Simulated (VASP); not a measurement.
Here is the system:

```
CELL_PARAMETERS angstrom
      3.01142     0.00000     0.00000
      0.00000     3.01774     0.00000
      0.00000     0.00000     3.02445
ATOMIC_POSITIONS crystal
  Ti 0.00000 0.00000 0.00000
  Co 0.53090 0.50000 0.50000
```

These are PBE GGA, VASP's PBE PAW potentials (set 64) (plane waves; VASP 6.6.1) values and carry that method's errors. Run with 400 eV cut-off, 11×11×11 Γ-centred mesh, first-order Methfessel-Paxton smearing of 0.10 eV, potentials Ti_sv Co.

Question: Predict the energy per atom (σ→0), pressure, largest force, band gap (on the k-mesh) with the smallest direct gap where there is one.

Answer: 
```
Property                                                    Result
------------------------  ----------------------------------------
band gap (on the k-mesh)  none (metal, semimetal or under 0.01 eV)
energy per atom (σ→0)                               -7.792 eV/atom
pressure                                                 -7.99 GPa
largest force                                           0.325 eV/Å
```

Total energies compare only between runs with the same potentials, cut-off and functional.

The compound is TiCo in the CsCl type structure. The cell was not relaxed at this level, atoms are displaced from their ideal sites. The run is not spin-polarised, so no magnetic state was tried. The electron count is odd and the run is not spin-polarised, which forces a metal.
